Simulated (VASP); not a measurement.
Output of a VASP run:

### OSZICAR
```
...
   5 F= -.17433591E+02 E0= -.17433591E+02  d E =-.594452E-03
       N       E                     dE             d eps       ncg     rms          rms(c)
DAV:   1    -0.174341740981E+02   -0.58224E-03   -0.34137E-02   861   0.133E+00    0.253E-01
DAV:   2    -0.174338626213E+02    0.31148E-03   -0.24466E-03  1123   0.289E-01    0.115E-01
DAV:   3    -0.174338105417E+02    0.52080E-04   -0.14102E-04  1036   0.825E-02    0.734E-02
DAV:   4    -0.174337760851E+02    0.34457E-04   -0.52173E-05  1155   0.528E-02    0.264E-02
DAV:   5    -0.174337717853E+02    0.42998E-05   -0.75940E-06  1134   0.201E-02    0.208E-02
DAV:   6    -0.174337711603E+02    0.62500E-06   -0.90443E-07   476   0.759E-03
   6 F= -.17433771E+02 E0= -.17433771E+02  d E =-.774457E-03
       N       E                     dE             d eps       ncg     rms          rms(c)
DAV:   1    -0.174341230658E+02   -0.35128E-03   -0.13695E-02   840   0.771E-01    0.162E-01
DAV:   2    -0.174339494656E+02    0.17360E-03   -0.70437E-04   840   0.201E-01    0.691E-02
DAV:   3    -0.174338976712E+02    0.51794E-04   -0.80578E-05   994   0.596E-02    0.300E-02
DAV:   4    -0.174338813130E+02    0.16358E-04   -0.40298E-05  1029   0.413E-02    0.207E-02
DAV:   5    -0.174338802509E+02    0.10621E-05   -0.13819E-06   889   0.962E-03    0.152E-02
DAV:   6    -0.174338795651E+02    0.68579E-06   -0.80652E-07   441   0.693E-03
   7 F= -.17433880E+02 E0= -.17433880E+02  d E =-.108405E-03
       N       E                     dE             d eps       ncg     rms          rms(c)
DAV:   1    -0.174348400549E+02   -0.95980E-03   -0.49143E-02   840   0.146E+00    0.306E-01
DAV:   2    -0.174342148216E+02    0.62523E-03   -0.25271E-03   840   0.382E-01    0.131E-01
DAV:   3    -0.174340286009E+02    0.18622E-03   -0.28854E-04   994   0.113E-01    0.575E-02
DAV:   4    -0.174339700594E+02    0.58542E-04   -0.14684E-04  1029   0.787E-02    0.389E-02
DAV:   5    -0.174339673133E+02    0.27460E-05   -0.58431E-06  1245   0.184E-02    0.304E-02
DAV:   6    -0.174339658448E+02    0.14685E-05   -0.18353E-06   654   0.920E-03    0.249E-03
DAV:   7    -0.174339658093E+02    0.35488E-07   -0.21579E-07   462   0.358E-03
   8 F= -.17433966E+02 E0= -.17433966E+02  d E =-.194649E-03
       N       E                     dE             d eps       ncg     rms          rms(c)
DAV:   1    -0.174340184215E+02   -0.52577E-04   -0.17104E-03   840   0.254E-01    0.340E-02
DAV:   2    -0.174340111356E+02    0.72859E-05   -0.89733E-05   861   0.651E-02    0.285E-02
DAV:   3    -0.174340095578E+02    0.15778E-05   -0.52915E-06  1099   0.148E-02    0.116E-02
DAV:   4    -0.174340089187E+02    0.63911E-06   -0.12592E-06   477   0.648E-03
   9 F= -.17434009E+02 E0= -.17434009E+02  d E =-.431093E-04
       N       E                     dE             d eps       ncg     rms          rms(c)
DAV:   1    -0.174341979359E+02   -0.18838E-03   -0.15317E-02   840   0.761E-01    0.104E-01
DAV:   2    -0.174341323445E+02    0.65591E-04   -0.80079E-04   854   0.195E-01    0.835E-02
DAV:   3    -0.174341171147E+02    0.15230E-04   -0.47351E-05  1117   0.444E-02    0.334E-02
DAV:   4    -0.174341108919E+02    0.62228E-05   -0.12531E-05  1043   0.193E-02    0.163E-02
DAV:   5    -0.174341097853E+02    0.11065E-05   -0.33410E-06   928   0.116E-02    0.592E-03
DAV:   6    -0.174341096385E+02    0.14679E-06   -0.58098E-07   448   0.562E-03
  10 F= -.17434110E+02 E0= -.17434110E+02  d E =-.143829E-03
```

File OUTCAR:
```
------------------------ aborting loop because EDIFF is reached ----------------------------------------
  FORCE on cell =-STRESS in cart. coord.  units (eV):
  Direction    XX          YY          ZZ          XY          YZ          ZX
  --------------------------------------------------------------------------------------
  Total       -0.0522208     -0.0522208     -0.0139556     -0.0000000      0.0000000      0.0000000
  in kB       -1.2450528     -1.2450526     -0.3327303     -0.0000000      0.0000000      0.0000000
  external PRESSURE =      -0.9409452 kB  Pullay stress =       0.0000000 kB
  volume of cell :       67.20
      direct lattice vectors                 reciprocal lattice vectors
     1.819692262 -3.151799235 -0.000000000     0.274771735 -0.158639546  0.000000000
     1.819692262  3.151799235  0.000000000     0.274771735  0.158639546  0.000000000
    -0.000000000  0.000000000  5.858406273     0.000000000 -0.000000000  0.170694888
  FREE ENERGIE OF THE ION-ELECTRON SYSTEM (eV)
  ---------------------------------------------------
  free  energy   TOTEN  =       -17.4341096385 eV

  energy  without entropy=      -17.4341096385  energy(sigma->0) =      -17.43410964

 reached required accuracy - stopping structural energy minimisation
```
(Selected blocks of OUTCAR.)

POSCAR:
```
HfS2
1
    1.7984440474    -3.1149962549     0.0000000000
    1.7984440474     3.1149962549     0.0000000000
    0.0000000000     0.0000000000     5.8052206465
Hf S
1 2
Direct
  0.0000000000   0.0000000000   0.0000000000
  0.3333330000   0.6666670000   0.2484982130
  0.6666670000   0.3333330000   0.7515017870
```

Question: Reconstruct the remaining input files.

Answer: One answer among several that fit: the input of the run itself, optB88-vdW, plane waves, VASP's PBE PAW potentials (set 64).

### KPOINTS
```
Automatic mesh
0
Gamma
7 7 4
0 0 0
```

**INCAR**
```
SYSTEM = HfS2
PREC = Accurate; ENCUT = 520; LREAL = .FALSE.
LASPH = .TRUE.
EDIFF = 1E-6; NELM = 100; ALGO = Normal
LMAXMIX = 6
ISMEAR = 0; SIGMA = 0.05
GGA = BO; LUSE_VDW = .TRUE.; AGGAC = 0.0
PARAM1 = 0.1833333333; PARAM2 = 0.22
IBRION = 2; NSW = 60; ISIF = 3
EDIFFG = -0.02
LWAVE = .FALSE.; LCHARG = .FALSE.
```

POTCAR, in this order: Hf_pv S (PBE.64 set). Program: vasp_std.

Energy and stress use the plane-wave basis of the starting cell.

The compound is HfS2 in the 1T layered structure. This run relaxes it. Symmetry was kept, so distortions that lower it aren't found. The start is the result of an earlier pass.
